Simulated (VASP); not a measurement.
Level of theory: vdW-DF-cx, VASP's PBE PAW potentials (set 64) (plane waves; VASP 6.6.1).

VASP input:

### INCAR
```
SYSTEM = NbN
PREC = Accurate
ENCUT = 520
EDIFF = 1E-7
NELM = 100
ALGO = Normal
LREAL = .FALSE.
LASPH = .TRUE.
ISMEAR = 0
SIGMA = 0.05
GGA = CX
LUSE_VDW = .TRUE.
AGGAC = 0.0
LMAXMIX = 4
LWAVE = .FALSE.
LCHARG = .FALSE.
LORBIT = 11
ICHARG = 11
```

POSCAR:
```
NbN
4.388980
  0.0000000000   0.4999999600   0.4999999600
  0.4999999600   0.0000000000   0.4999999600
  0.4999999600   0.4999999600   0.0000000000
Nb N
1 1
Cart
  0.0000000000   0.0000000000   0.0000000000
  0.4999999600   0.4999999600   0.4999999600
```

KPOINTS:
```
k-points along high-symmetry lines
15
Line-mode
Reciprocal
  0.000000   0.000000   0.000000 ! GAMMA
  0.500000   0.000000   0.500000 ! X

  0.500000   0.000000   0.500000 ! X
  0.625000   0.250000   0.625000 ! U

  0.375000   0.375000   0.750000 ! K
  0.000000   0.000000   0.000000 ! GAMMA

  0.000000   0.000000   0.000000 ! GAMMA
  0.500000   0.500000   0.500000 ! L

  0.500000   0.500000   0.500000 ! L
  0.500000   0.250000   0.750000 ! W

  0.500000   0.250000   0.750000 ! W
  0.500000   0.000000   0.500000 ! X
```

POTCAR, in this order: Nb_sv N (PBE.64 set). Program: vasp_std. Read from the step before: CHGCAR.

The resulting files:

**OSZICAR**
```
       N       E                     dE             d eps       ncg     rms          rms(c)
DAV:   1     0.174743145242E+03    0.17474E+03   -0.10596E+04  2340   0.146E+03
DAV:   2    -0.631630045311E+01   -0.18106E+03   -0.17507E+03  2690   0.499E+02
DAV:   3    -0.149490590672E+02   -0.86328E+01   -0.82250E+01  3373   0.925E+01
DAV:   4    -0.154176469975E+02   -0.46859E+00   -0.46388E+00  3406   0.209E+01
DAV:   5    -0.154396727379E+02   -0.22026E-01   -0.22003E-01  3677   0.314E+00
DAV:   6    -0.154400589239E+02   -0.38619E-03   -0.38614E-03  3318   0.347E-01
DAV:   7    -0.154400680899E+02   -0.91660E-05   -0.91650E-05  3293   0.358E-02
DAV:   8    -0.154400682484E+02   -0.15848E-06   -0.15946E-06  2450   0.545E-03
DAV:   9    -0.154400682575E+02   -0.91384E-08   -0.92012E-08  2322   0.145E-03
   1 F= -.15440068E+02 E0= -.15439653E+02  d E =-.829752E-03
```

File OUTCAR:
```
 val. band max:       13.1548991315   @ k =   0.2143   0.2143   0.2143

 cond. band min:      13.1884907571   @ k =   0.1339   0.1339   0.2679



 k-point     1 :       0.0000    0.0000    0.0000
  band No.  band energies     occupation
      1     -42.3803      2.00000
      2     -18.0614      2.00000
      3     -18.0614      2.00000
      4     -18.0614      2.00000
      5      -3.6467      2.00000
      6      10.6072      2.00000
      7      10.6072      2.00000
      8      10.6072      2.00000
      9      11.9104      2.00000
     10      11.9104      2.00000
     11      11.9104      2.00000
     12      13.8058      0.00000
     13      13.8058      0.00000

 k-point     2 :       0.0357    0.0000    0.0357
  band No.  band energies     occupation
      1     -42.3780      2.00000
      2     -18.0754      2.00000
      3     -18.0658      2.00000
      4     -18.0658      2.00000
      5      -3.6088      2.00000
      6      10.2649      2.00000
      7      10.4934      2.00000
      8      10.4934      2.00000
      9      11.8530      2.00000
     10      12.0849      2.00000
     11      12.0849      2.00000
     12      13.8243      0.00000
     13      14.1318      0.00000

 k-point     3 :       0.0714    0.0000    0.0714
  band No.  band energies     occupation
      1     -42.3712      2.00000
      2     -18.1164      2.00000
      3     -18.0787      2.00000
      4     -18.0787      2.00000
      5      -3.4997      2.00000
      6       9.5243      2.00000
      7      10.2615      2.00000
      8      10.2615      2.00000
      9      11.6891      2.00000
     10      12.4959      2.00000
     11      12.4959      2.00000
     12      13.8794      0.00000
     13      14.7955      0.00000

 k-point     4 :       0.1071    0.0000    0.1071
  band No.  band energies     occupation
      1     -42.3604      2.00000
      2     -18.1807      2.00000
      3     -18.0995      2.00000
      4     -18.0995      2.00000
...
```

The density is held fixed in this step, so its total energy and stress have no physical meaning.

The compound is NbN in the rock salt structure, the cubic δ form, which competes with hexagonal ones. It was relaxed first.
